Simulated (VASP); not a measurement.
Method: PW91 GGA, VASP's PBE PAW potentials (set 64) (plane waves; VASP).

A VASP calculation is set up with these files.

### KPOINTS
```
Automatic mesh
0
Gamma
1 1 1
0 0 0
```

File POSCAR:
```
Cd atom
1
   12.0000000000     0.0000000000     0.0000000000
    0.0000000000    12.5000000000     0.0000000000
    0.0000000000     0.0000000000    13.0000000000
Cd
1
Direct
  0.0000000000   0.0000000000   0.0000000000
```

INCAR:
```
ALGO = All   ! all-band CG
SYSTEM = Cd atom
ISYM = 0
ISMEAR = 0   ! Gaussian
LASPH = .TRUE.
ISPIN = 2
NELM = 200   ! most electronic steps
ENCUT = 520   ! plane-wave cut-off (eV)
PREC = Normal
LREAL = .FALSE.   ! projection in real space or not
LCHARG = .FALSE.
GGA = 91
SIGMA = 0.01
LMAXMIX = 4
MAGMOM = 0
LORBIT = 10
NUPDOWN = 0
EDIFF = 1E-6   ! SCF stop (eV)
LWAVE = .FALSE.
```

POTCAR, in this order: Cd (PBE.64 set). Program: vasp_gam. Read from the step before: WAVECAR.

Output

OUTCAR:
```
 ion  position               nearest neighbor table
   1  0.000  0.000  0.000-
 Subroutine IBZKPT returns following result:
 Found      1 irreducible k-points:

 Following reciprocal coordinates:
            Coordinates               Weight
  0.000000  0.000000  0.000000      1.000000
   k-points           NKPTS =      1   k-points in BZ     NKDIM =      1   number of bands    NBANDS=     10
   number of dos      NEDOS =    301   number of ions     NIONS =      1
   total plane-waves  NPLWV = 392000
   dimension x,y,z NGX =    70 NGY =   70 NGZ =   80
   dimension x,y,z NGXF=   140 NGYF=  140 NGZF=  160
   ions per type =               1
   PREC   = normal    normal or accurate (medium, high low for compatibility)
   ISTART =      1    job   : 0-new  1-cont  2-samecut
   ICHARG =      0    charge: 1-file 2-atom 10-const
   ISPIN  =      2    spin polarized calculation?
   LNONCOLLINEAR =      F non collinear calculations
   LSORBIT =      F    spin-orbit coupling
   INIWAV =      1    electr: 0-lowe 1-rand  2-diag
   ENCUT  =  520.0 eV  38.22 Ry    6.18 a.u.  22.31 23.24 24.17*2*pi/ulx,y,z
   NELM   =    200;   NELMIN=  2; NELMDL=  0     # of ELM steps
   EDIFF  = 0.1E-05   stopping-criterion for ELM
   LREAL  =      F    real-space projection
   NLSPLINE    = F    spline interpolate recip. space projectors
   LMAXMIX     =    4 max onsite mixed and CHGCAR
   VOSKOWN=      0    Vosko Wilk Nusair interpolation
   EDIFFG = 0.1E-04   stopping-criterion for IOM
   NSW    =      0    number of steps for IOM
   NBLOCK =      1;   KBLOCK =      1    inner block; outer block
   IBRION =     -1    ionic relax: 0-MD 1-quasi-New 2-CG
   NFREE  =      0    steps in history (QN), initial steepest desc. (CG)
   ISIF   =      2    stress and relaxation
   ISYM   =      0    0-nonsym 1-usesym 2-fastsym
   TEIN   =    0.0    initial temperature
   TEBEG  =    0.0;   TEEND  =   0.0 temperature during run
   SMASS  =  -3.00    Nose mass-parameter (am)
   PSTRESS=    0.0 pullay stress
   NELECT =      12.0000    total number of electrons
...
```

### OSZICAR
```
       N       E                     dE             d eps       ncg     rms           ort
SDA:   1    -0.314120717007E-02   -0.31412E-02    0.00000E+00    10   0.751E-02   0.000E+00
CGA:   2    -0.451477636580E-02   -0.13736E-02   -0.13745E-02    10   0.128E-02   0.636E-04
CGA:   3    -0.480424987700E-02   -0.28947E-03   -0.28974E-03    10   0.735E-04  -0.101E-04
CGA:   4    -0.482954567497E-02   -0.25296E-04   -0.25524E-04    10   0.117E-04  -0.152E-05
CGA:   5    -0.483290082252E-02   -0.33551E-05   -0.33237E-05    10   0.109E-05   0.429E-06
CGA:   6    -0.483326439758E-02   -0.36358E-06   -0.36501E-06    10   0.147E-06  -0.131E-07
   1 F= -.48332644E-02 E0= -.48332644E-02  d E =-.144198E-30  mag=    -0.0000
```

### OUTCAR
```
------------------------ aborting loop because EDIFF is reached ----------------------------------------
  FORCE on cell =-STRESS in cart. coord.  units (eV):
  Direction    XX          YY          ZZ          XY          YZ          ZX
  --------------------------------------------------------------------------------------
  Total       -0.0012328     -0.0054802     -0.0029159     -0.0000000      0.0000000      0.0000000
  in kB       -0.0010129     -0.0045027     -0.0023958     -0.0000000      0.0000000      0.0000000
  external PRESSURE =      -0.0026371 kB  Pullay stress =       0.0000000 kB
  volume of cell :     1950.00
      direct lattice vectors                 reciprocal lattice vectors
    12.000000000  0.000000000  0.000000000     0.083333333  0.000000000  0.000000000
     0.000000000 12.500000000  0.000000000     0.000000000  0.080000000  0.000000000
     0.000000000  0.000000000 13.000000000     0.000000000  0.000000000  0.076923077
 POSITION                                       TOTAL-FORCE (eV/Angst)
 -----------------------------------------------------------------------------------
      0.00000      0.00000      0.00000        -0.000000     -0.000001     -0.000001
 -----------------------------------------------------------------------------------
    total drift:                               -0.000000     -0.000001     -0.000001
  FREE ENERGIE OF THE ION-ELECTRON SYSTEM (eV)
  ---------------------------------------------------
  free  energy   TOTEN  =        -0.0048332644 eV

  energy  without entropy=       -0.0048332644  energy(sigma->0) =       -0.00483326

 total charge

# of ion       s       p       d       tot
------------------------------------------
    1        0.784   0.000   9.518  10.302

 magnetization (x)

# of ion       s       p       d       tot
------------------------------------------
    1        0.000   0.000  -0.000   0.000
```
(Selected blocks of OUTCAR.)

The atom is in its closed-shell ground state, 4d10 5s2, with no moment.

The cell is a free atom in a box.
